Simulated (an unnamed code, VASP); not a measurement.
**Cross-check of Ga28N27 (start site: Ga_i (6-fold void)) between VASP and the unnamed code**

Aim: how closely do two programs agree when they are given the same cell, functional and k mesh? The cell is taken from a series of runs on this material, whose earlier steps may have relaxed, scaled, displaced or heated it; both programs get it as it stands.

Method: plane waves, with VASP 6.6.1 beside it; PBEsol, in the unnamed code.

## 1. The structure

The cell holds 55 atoms: 28 Ga and 27 N. Its edges and angles: a = 9.542 Å, b = 9.542 Å, c = 9.542 Å, α = 60.0°, β = 60.0°, γ = 60.0°. It derives from GaN (GaN (F-43m)). Nearest the centre at fractional (0.208, 0.875, 0.708): Ga28 at 0.95 Å, N31 at 1.83 Å, N46 at 1.83 Å, N37 at 1.83 Å, Ga12 at 2.09 Å, Ga3 at 2.09 Å, Ga18 at 2.09 Å, N35 at 2.86 Å. The cell carries charge +3.

Coordinates:

```xyz
55
Lattice="0.0000 6.7473 6.7473 6.7473 0.0000 6.7473 6.7473 6.7473 0.0000" Properties=species:S:1:pos:R:3 pbc="T T T"
Ga    0.2280    6.7357    6.7570
Ga    2.2427    8.9796    6.7497
Ga    4.4869   10.9939    6.7564
Ga    8.9901   13.4761    9.0005
Ga    4.4935    8.9795    9.0005
Ga    6.7618   11.2075    9.0320
Ga    4.4864    6.7355   11.0154
Ga    6.7614    9.0105   11.2290
Ga    8.9584   11.2075   11.2286
Ga    6.7468    8.9959    2.2688
Ga    2.2275    4.4766    2.2686
Ga    4.4871    6.7362    2.4987
Ga    8.9747    8.9957    4.4967
Ga    4.4936    4.4918    4.5128
Ga    6.7308    6.7290    4.5125
Ga    4.4866    2.4771    6.7570
Ga    6.7305    4.4919    6.7497
Ga    8.7448    6.7360    6.7564
Ga    6.7466   11.2238    4.4967
Ga    2.2427    6.7427    4.5128
Ga    4.4799    8.9799    4.5125
Ga    8.9900   11.2391    6.7635
Ga    4.4867    6.7358    6.7565
Ga    6.7308    8.9799    6.7633
Ga   11.2270   11.2392    9.0005
Ga    6.7304    6.7426    9.0005
Ga    8.9584    9.0109    9.0320
Ga   11.2334    6.7352    6.7571
N     1.1402    1.1384    1.1593
N     3.3370    3.3350    1.1590
N     5.5888    5.6336    1.1116
N     3.3369    1.1382    3.3559
N     5.6047    3.3619    3.3832
N     7.8603    5.6176    3.3829
N     5.5883    1.0902    5.6550
N     7.8600    3.3618    5.6386
N    10.1314    5.6333    5.6543
N     1.1136    3.3627    3.3827
N     3.3370    5.5862    3.4101
N     5.6371    7.8862    3.4100
N     3.3370    3.3892    5.6069
N     5.6117    5.6111    5.6317
N     7.8335    7.8860    5.6064
N     5.6366    3.3893    7.9066
N     7.8332    5.5861    7.9063
N    10.1318    7.8379    7.8589
N     1.1401    5.5861    5.6069
N     3.3620    7.8608    5.6317
N     5.6369   10.0826    5.6064
N     3.3619    5.6110    7.8814
N     5.6116    7.8607    7.8813
N     7.8603   10.1094    7.8748
N     5.6364    5.5860   10.1032
N     7.8600    7.8538   10.1305
N    10.1158   10.1094   10.1302
```

## 2. The unnamed code: single point, PBEsol, pair 1

The unnamed code runs on its PAW soft_1 files.

A single point takes one fixed geometry, so differences don't come from the geometry; what else differs is listed under the comparison.

The input, input.yaml:

```yaml
crystal:
  checkpoint: "../qp3.relax.run"
  host: checkpoint
total_charge: 3
basis:
  ecutwfc: 420
  xc_grid: 2
hamiltonian:
  xc: pbesol
  pseudopotentials: { kind: paw, paw: { folder: soft_1 }, xc_functional: pbe }
kpoints:
  mp_grid: { grid: [2, 2, 2], shift: [0.5, 0.5, 0.5] }
scf:
  occupations: { method: fermi_dirac, width: 0.01 }
  max_iter: 100
output:
  forces: true
  eigenvalues: true
  charged_corrections:
    epsilon: 6.0
    static_epsilon: 10.56
    defect_position: [0.208333, 0.875, 0.708333]
checkpoint:
  write: "../qp3.pbesol.run"
  compress: false
  write_wavefunctions: false
  write_every: 100000
```

Command:

```console
> dft run input.yaml --threads 4 --pin off --max-ram 15073MiB --backend cpu --events-out ev --progress --plain --runs-dir out
```

Numbers of over 12 decimals in the logs are rounded to 6 here.

The log of the run:

```text
Warning: the atoms were moved onto the symmetric positions of the space group found under crystal.symmetry.tolerance 1.0e-5 (fractional; no operation is sought that the atoms, as they stand in a round, miss by more than twice it, and no atom is moved by as much as it), and the run uses the moved positions. Before a round's move an operation carried an atom to 1.34e-4 Å from where it should land, the largest such dist [...]
[...]
--- Charged-cell corrections in eV (Makov–Payne, q = +3.000 e, ε = 6.000 of the electrons, 10.560 with the ions) ---
  F (periodic)     = -115089.041172  (uncorrected; the corrections below are reported, never added to it)
  E_corr1          = +3.669272  (monopole, q²α_M/2εL)
  F Makov-Payne    = n/a  (the rows are of the electrons' constant alone; dft place-levels tells what screens the charge)
  no potential alignment in this run, which stands beside a crystal: run the host's input off dft write-host-input, and read the two finished runs by dft place-levels (neither reads a slab, a wire or a sheet, whose cell leaves a vacuum)
--- Band table (eV) ---
  k-point 0: bands = ["-6.4496", "-6.0461", "-6.0262", "-6.0259", "-5.7813", "-5.5167", "-5.4286", "-5.4284", "-5.3500", "-5.3497", "-5.3254", "-5.2686", "-5.2685", "-5.2376", "-5.1456", "-5.1455", "-5.1271", "-5.0537", "-5.0517", "-5.0517", "-5.0356", "-5.0356", "-4.9529", "-4.9529", "-4.9467", "-4.8950", "-4.7897", "-4.7896", "-4.7862", "-4.3501", "-4.3463", "-4.3462", "-3.8880", "-3.8261", "-3.8254", "-3.8220", "- [...]
  k-point 1: bands = ["-6.3895", "-6.0596", "-6.0345", "-6.0290", "-5.7363", "-5.6021", "-5.5018", "-5.4785", "-5.3612", "-5.3030", "-5.3005", "-5.2544", "-5.2184", "-5.2005", "-5.1804", "-5.1689", "-5.1416", "-5.0582", "-5.0502", "-5.0479", "-5.0389", "-5.0360", "-4.9558", "-4.9499", "-4.9432", "-4.8950", "-4.7905", "-4.7904", "-4.7822", "-4.3541", "-4.3465", "-4.3455", "-3.8835", "-3.8299", "-3.8293", "-3.8200", "- [...]
  k-point 2: bands = ["-6.3895", "-6.0599", "-6.0345", "-6.0287", "-5.7365", "-5.6018", "-5.5018", "-5.4786", "-5.3614", "-5.3031", "-5.3004", "-5.2544", "-5.2183", "-5.2004", "-5.1804", "-5.1688", "-5.1417", "-5.0582", "-5.0501", "-5.0479", "-5.0389", "-5.0360", "-4.9558", "-4.9500", "-4.9432", "-4.8950", "-4.7905", "-4.7905", "-4.7822", "-4.3541", "-4.3466", "-4.3455", "-3.8835", "-3.8300", "-3.8294", "-3.8197", "- [...]
```

It took 47 s on 4 threads of Arm Neoverse V1, shared host; peak memory 2.7 GiB.

## 3. VASP: single point, PBEsol, pair 1

The same cell, functional, mesh and smearing now go to VASP, with its own data sets.

Lines of VASP's logs that name or quote its potential files are left out.

The input, INCAR:

```
SYSTEM = Ga28N27
PREC = Accurate
ENCUT = 520
EDIFF = 1E-06
NELM = 120
ISMEAR = -1
SIGMA = 0.01
LREAL = Auto
ALGO = Normal
GGA = PS
NELECT = 496
NBANDS = 288
LORBIT = 11
LWAVE = .FALSE.
LCHARG = .FALSE.
ISIF = 2
ISYM = 2
LASPH = .TRUE.
GGA_COMPAT = .FALSE.
EFERMI = MIDGAP
KPAR = 2
```

The input, POSCAR:

```
Ga28N27
1.0
    0.0000000000      6.7472908298      6.7472908298
    6.7472908298      0.0000000000      6.7472908298
    6.7472908298      6.7472908298      0.0000000000
Ga N
28 27
Direct
    0.9829613896      0.0184749601      0.0153163684
    0.9994023186      0.0009530033      0.3314390031
    0.9828662211      0.0184816258      0.6465143447
    0.9994065500      0.3345415886      0.9978540780
    0.9994031350      0.3345425298      0.3314332033
    0.9987547193      0.3398627648      0.6622814575
    0.9829518976      0.6496165563      0.0153043540
    0.9987807348      0.6654453936      0.3366464792
    0.9987526172      0.6654172758      0.6622800162
    0.3347945990      0.0014592577      0.9984646328
    0.3347791879      0.0014438466      0.3286831282
    0.3518282844      0.0184929430      0.6465246909
    0.3347834000      0.3316647030      0.9984544988
    0.3342833242      0.3345437492      0.3314354711
    0.3342668908      0.3345266975      0.6630285834
    0.3518103014      0.6496260484      0.0153163684
    0.3342883446      0.6660669773      0.3314390031
    0.3518169671      0.6495308798      0.6465143447
    0.6650000442      0.0014480587      0.9984544988
    0.6678790906      0.0009479830      0.3314354711
    0.6678620388      0.0009315495      0.6630285834
    0.6678702330      0.3345348918      0.9978543568
    0.6673475566      0.3340122152      0.3309545592
    0.6678544824      0.3345191412      0.6630327438
    0.6678769298      0.6660712088      0.9978540780
    0.6678778711      0.6660677938      0.3314332033
    0.6731981060      0.6654193780      0.6622814575
    0.1673966332      0.8340612920      0.8308129880
    0.0857756742      0.0860405516      0.0829474050
    0.0857440434      0.0860275792      0.4085357208
    0.0856971442      0.0790520967      0.7492433560
    0.0857546023      0.4116213155      0.0829328090
    0.0845057797      0.4169061415      0.4137465012
    0.0844967059      0.4168746311      0.7480747213
    0.0857221474      0.7523868061      0.0758490219
    0.0845129737      0.7511776324      0.4137350641
    0.0856716154      0.7523362741      0.7492215071
    0.4173402319      0.0840048906      0.0810367503
    0.4193689393      0.0860335981      0.4085424069
    0.4193639292      0.0860285879      0.7494358987
    0.4193664756      0.4116250762      0.0829411114
    0.4172879325      0.4173675404      0.4143230277
    0.4193477717      0.4115616231      0.7494164688
    0.4193758929      0.7524403329      0.0829474050
    0.4193629204      0.7524087021      0.4085357208
    0.4123874380      0.7523618029      0.7492433560
    0.7449604175      0.0860311344      0.0829411114
    0.7507028816      0.0839525912      0.4143230277
    0.7448969644      0.0860124304      0.7494164688
    0.7507105679      0.4173752266      0.0808881669
    0.7506999061      0.4173645648      0.4143215464
    0.7502225962      0.4168872549      0.7480727090
    0.7449566568      0.7524192610      0.0829328090
    0.7502414828      0.7511704384      0.4137465012
    0.7502099724      0.7511613646      0.7480747213
```

The input, KPOINTS:

```
Points of the shifted mesh
8
Reciprocal
 0.2500000000  0.2500000000  0.2500000000 1
 0.2500000000  0.2500000000  0.7500000000 1
 0.2500000000  0.7500000000  0.2500000000 1
 0.2500000000  0.7500000000  0.7500000000 1
 0.7500000000  0.2500000000  0.2500000000 1
 0.7500000000  0.2500000000  0.7500000000 1
 0.7500000000  0.7500000000  0.2500000000 1
 0.7500000000  0.7500000000  0.7500000000 1
```

Potentials, in the order of the species: Ga_d and N (PBE family, release 64).

Command:

```console
> mpirun -np 8 vasp_std
```

The log of the run:

```text
[banner, memory and clock lines left out]
running    8 mpi-ranks, on    1 nodes
[...]
|                                                                             |
|           W    W    AA    RRRRR   N    N  II  N    N   GGGG   !!!           |
|           W    W   A  A   R    R  NN   N  II  NN   N  G    G  !!!           |
|           W    W  A    A  R    R  N N  N  II  N N  N  G       !!!           |
|           W WW W  AAAAAA  RRRRR   N  N N  II  N  N N  G  GGG   !            |
|           WW  WW  A    A  R   R   N   NN  II  N   NN  G    G                |
|           W    W  A    A  R    R  N    N  II  N    N   GGGG   !!!           |
|                                                                             |
|     For optimal performance we recommend to set                             |
|       NCORE = 2 up to number-of-cores-per-socket                            |
|     NCORE specifies how many cores store one orbital (NPAR=cpu/NCORE).      |
|     This setting can greatly improve the performance of VASP for DFT.       |
[...]
DAV:   2     0.208234887155E+04   -0.72022E+04   -0.68684E+04  4608   0.936E+02
DAV:   3    -0.496784250941E+02   -0.21320E+04   -0.20021E+04  5360   0.329E+02
DAV:   4    -0.379164571313E+03   -0.32949E+03   -0.31939E+03  5104   0.128E+02
DAV:   5    -0.420183608905E+03   -0.41019E+02   -0.40661E+02  7736   0.451E+01BRMIX: very serious problems
 the old and the new charge density differ
 old charge density:   499.00000 new  496.00000
BRMIX: very serious problems
 the old and the new charge density differ
 old charge density:   499.00000 new  496.00000
    0.369E+01
DAV:   6    -0.371376816799E+03    0.48807E+02   -0.17986E+02  8120   0.636E+01    0.109E+01
DAV:   7    -0.373861001560E+03   -0.24842E+01   -0.38346E+01  5272   0.147E+01    0.947E+00
DAV:   8    -0.373377304183E+03    0.48370E+00   -0.46693E+00  5568   0.201E+01    0.325E+00
DAV:   9    -0.373436472489E+03   -0.59168E-01   -0.18277E+00  5720   0.720E+00    0.209E+00
[...]
DAV:  18    -0.373346098392E+03   -0.67814E-05   -0.54892E-05  5472   0.441E-02    0.116E-02
DAV:  19    -0.373346095214E+03    0.31781E-05   -0.18060E-05  6160   0.442E-02    0.406E-03
DAV:  20    -0.373346096012E+03   -0.79843E-06   -0.96256E-06  5232   0.121E-02
   1 F= -.37334610E+03 E0= -.37334610E+03  d E =0.000000E+00
```

From OUTCAR (step 3):

```text
  Total      -14.8048294    -14.8048294    -14.8055233     -0.1413017     -0.1378315     -0.1378315
  in kB      -38.6096356    -38.6096356    -38.6114453     -0.3685020     -0.3594520     -0.3594518
  external PRESSURE =     -38.6102388 kB  Pullay stress =       0.0000000 kB

 POSITION                                       TOTAL-FORCE (eV/Angst)
 -----------------------------------------------------------------------------------
      0.22800      6.73567      6.75698         0.016671     -0.000240     -0.000061
      2.24275      8.97957      6.74969         0.003644     -0.005925     -0.016349
      4.48692     10.99390      6.75639        -0.000352     -0.015717     -0.000882
      8.99006     13.47610      9.00054         0.004132     -0.017672     -0.004795
      4.49353      8.97954      9.00052         0.014925     -0.005513     -0.004107
      6.76176     11.20749      9.03204         0.006220     -0.006303      0.004032
      4.48641      6.73553     11.01541        -0.000246     -0.000246     -0.017398
      6.76141      9.01052     11.22902         0.006477      0.006477     -0.007674
      8.95836     11.20747     11.22864        -0.005400     -0.005400     -0.007136
      6.74678      8.99589      2.26880        -0.013537     -0.013537     -0.009946
      2.22746      4.47657      2.26859         0.013642      0.013642     -0.014296
      4.48707      6.73618      2.49867         0.000325      0.000325      0.015110
      8.97470      8.99574      4.49672         0.009552     -0.013571      0.013595
      4.49356      4.49180      4.51277         0.014894      0.003458      0.005494
[...]
-----------------------------------------------------------------------------------
    total drift:                               -0.001824     -0.001821     -0.000784

  FREE ENERGIE OF THE ION-ELECTRON SYSTEM (eV)
  ---------------------------------------------------
  free  energy   TOTEN  =      -373.3460960122 eV

  energy  without entropy=     -373.3460960122  energy(sigma->0) =     -373.34609601

[... 2 further parts left out ...]
```

The cell is charged against a uniform background.

The run ends at a pressure of -3.86 GPa, with forces up to 0.13 eV/Å.

## 4. Differences

Known differences besides the potentials themselves: the cutoff is 420 eV in the unnamed code and 520 eV in VASP (PREC = Accurate, projectors in real space); the unnamed code makes its cores anew for this functional, VASP keeps those of its PBE data sets. Total energies have different zeros and are not compared.

Compared:

```csv
quantity,unnamed code,VASP,difference
gap on the k mesh (eV),2.258,2.267,-0.009
```

Forces on 10 of the 55 atoms, those with the largest forces and the largest differences (eV/Å; atoms numbered as in POSCAR):

```csv
atom,"unnamed code x, y, z","VASP x, y, z"
Ga7,"0.000, 0.000, 0.030","0.000, 0.000, -0.017"
Ga12,"-0.001, -0.001, -0.033","0.000, 0.000, 0.015"
Ga16,"0.000, -0.031, -0.001","0.000, 0.017, 0.000"
N29,"0.016, 0.041, 0.041","0.005, 0.032, 0.032"
N31,"0.077, -0.077, 0.077","0.075, -0.075, 0.075"
N35,"0.076, 0.076, -0.076","0.075, 0.075, -0.075"
N37,"-0.078, -0.078, -0.078","-0.076, -0.076, -0.076"
N40,"0.040, 0.040, 0.016","0.030, 0.030, 0.005"
N44,"0.041, 0.016, 0.041","0.032, 0.005, 0.032"
N46,"-0.077, 0.077, 0.077","-0.075, 0.075, 0.075"
```

The forces differ by 11 meV/Å r.m.s., which is 43.8 % of the r.m.s. force of 0.025 eV/Å (both taken over all components). A gap on the mesh is an upper bound, since the band edges may lie between its points. The cell carries a charge of +3 e against a uniform background, so its pressure also hangs on how the neutralising background is counted, and in a defect's cell a gap may be the spacing between its levels.

## 5. The unnamed code: single point, PBEsol, pair 2

With cell and atoms fixed, the geometry can't cause a difference; cores, projectors, grids and the points listed under the comparison can.

The cell is taken from a series of runs on this material, whose earlier steps may have relaxed, scaled, displaced or heated it; both programs get it as it stands.

input.yaml: that of step 2 with these lines changed.

```diff
@@ -1,5 +1,5 @@
 crystal:
-  checkpoint: "../qp3.relax.run"
+  checkpoint: "../qp1.relax.run"
   host: checkpoint
-total_charge: 3
+total_charge: 1
 basis:
@@ -23,3 +23,3 @@
 checkpoint:
-  write: "../qp3.pbesol.run"
+  write: "../qp1.pbesol.run"
   compress: false
```

Command:

```console
> dft run input.yaml --threads 4 --pin off --max-ram 15073MiB --backend cpu --events-out ev --progress --plain --runs-dir out
```

The log of the run:

```text
crystal.checkpoint: the structure is that of <dir>, a `relax` run, at its step 8: its result, under r2scan at a charge of 1 e; 55 atoms read, 0 with a starting moment; this deck's functional is pbesol; no density is read with it (checkpoint.read); crystal.structure_sha256 for this input is
[...]
Crystal: 55 atoms, lattice volume = 614.353 Å³
[...]
Internal energy: -115063.156245 eV  (E = F + TS)
E sigma→0 (E₀):  -115063.156245 eV
Fermi energy:    12.265068 eV
[...]
k-point 1: bands = [... 245 lower, 9.4265, 9.5514, 9.7064, 11.9892, 13.2560, 13.5236, 13.7474, 14.0084, ... 35 higher]
  k-point 2: bands = [... 245 lower, 9.4216, 9.5519, 9.6613, 11.9585, 13.2299, 13.4325, 13.7801, 13.9983, ... 35 higher]
  k-point 3: bands = [... 245 lower, 9.4214, 9.5519, 9.6612, 11.9590, 13.2302, 13.4327, 13.7804, 13.9973, ... 35 higher]
[key lines of the parts left out:]
SCF converged after 11 iterations
Free energy (F): -115063.156245 eV
```

The job ended after 62 s (4 threads of Arm Neoverse V1, shared host; peak memory 3.3 GiB).

[end of part 1 of 2]

[Lines on the potential files, build, host, timing and source positions are cut from VASP's logs without a mark.]

[Logs are printed without paths, hosts, clocks, repeated set-up lines and the standing remarks that a program may print on its own settings, such as how far it seeks lower states.]

[Hosts, paths, dates, database ids (printed as entryN), source tags and the programs' standing remarks are cut or masked in the printed files.]

[VASP runs that did not converge can be left out without a line of their own.]
